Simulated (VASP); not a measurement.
Calculation: PBEsol GGA, VASP's PBE PAW potentials (set 64) (plane waves; VASP).

Gaps are without spin-orbit coupling. VF4 was run ferromagnetic, in a hypothetical cell with one V atom; MgZn2O3 is a hypothetical ordered cell of rock-salt type.

Q: Order these relaxed crystals by band gap, smallest first: NaH, Fm-3m (225); BaMg2P2, P-3m1 (164); VF4, C2/m (12); MgZn2O3, P-3m1 (164).

A: VF4, C2/m (12) (0.75 eV), BaMg2P2, P-3m1 (164) (1.04 eV), MgZn2O3, P-3m1 (164) (1.84 eV), NaH, Fm-3m (225) (3.63 eV)
